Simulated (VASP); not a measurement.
Input:

```
Re
1.0
    1.38613    -2.40084     0.00000
    1.38613     2.40084     0.00000
    0.00000     0.00000     4.48563
Re
2
Direct
  0.33333   0.66667   0.25000
  0.66667   0.33333   0.75000
```

Level of theory: PBE GGA, VASP's PBE PAW potentials (set 64) (plane waves; VASP). Numerical set-up: 480 eV cut-off, 18×18×10 Γ-centred mesh, first-order Methfessel-Paxton smearing of 0.10 eV, potentials Re.

Each row applies one change to this cell, which was relaxed at other settings and keeps the small stress of the first row; at a fixed cut-off the stress holds a Pulay part, so it need not integrate to ΔE exactly. Stress is in GPa, positive when the cell is compressed.

```
change                      ΔE (meV/atom)   σxx   σyy    σzz  largest shear component, with its sign (GPa)  largest force (eV/Å)
--------------------------  -------------  ----  ----  -----  --------------------------------------------  --------------------
none                                  0.0  0.22  0.22  -0.31                                          0.00                 0.000
shear strain γ_yz = +0.5 %            0.2  0.23  0.22  -0.30                                         -0.80                 0.000
shear strain γ_yz = -0.5 %            0.2  0.23  0.23  -0.30                                          0.80                 0.000
shear strain γ_yz = -1.0 %            0.7  0.24  0.24  -0.27                                          1.60                 0.000
shear strain γ_yz = +1.5 %            1.7  0.27  0.28  -0.21                                         -2.39                 0.000
shear strain γ_yz = -1.5 %            1.7  0.27  0.28  -0.21                                          2.39                 0.000
shear strain γ_yz = +2.0 %            3.0  0.31  0.32  -0.14                                         -3.17                 0.001
shear strain γ_yz = -2.0 %            3.0  0.31  0.32  -0.14                                          3.17                 0.001
shear strain γ_yz = +2.5 %            4.6  0.36  0.38  -0.04                                         -3.94                 0.001
shear strain γ_yz = -2.5 %            4.6  0.36  0.38  -0.04                                          3.94                 0.001
shear strain γ_yz = +3.0 %            6.6  0.42  0.44   0.08                                         -4.71                 0.002
shear strain γ_yz = -3.0 %            6.6  0.42  0.44   0.08                                          4.71                 0.002
```

Failed runs are left out.

The compound is Re in the hcp structure.
